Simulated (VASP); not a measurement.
A cell of CaF$_{2}$ (fluorite) near equilibrium:

```
CaF2
1.0
    0.00000     2.75840     2.75840
    2.75840     0.00000     2.75840
    2.75840     2.75840     0.00000
Ca F
1 2
Cartesian
  2.75840   2.75840   0.00000
  1.37920   1.37920   1.37920
  4.13760   4.13760   4.13760
```

Level of theory: PBE GGA, VASP's PBE PAW potentials (set 64) (plane waves; VASP).

```
run               ΔE (meV/atom)    σxx    σyy    σzz  largest shear component, with its sign (GPa)  largest force (eV/Å)  gap (eV)
----------------  -------------  -----  -----  -----  --------------------------------------------  --------------------  --------
as it is                    0.0  -0.15  -0.15  -0.15                                          0.00                 0.000      7.10
after one change            5.5  -3.70  -3.70  -1.55                                          0.00                 0.000      6.80
```
Stress is in GPa, positive when the cell is compressed; gaps are those on the k-mesh, and 0.00 means metallic.

Problem. Which change was made?
A. atom 2 (F) moved by 0.025 Å along x
B. atom 1 (Ca) moved by 0.025 Å along z
C. isotropic strain of +0.5 %
D. biaxial strain of +2.0 % in the xy plane

Solution. D, biaxial strain of +2.0 % in the xy plane

The compound is CaF2 in the fluorite structure.
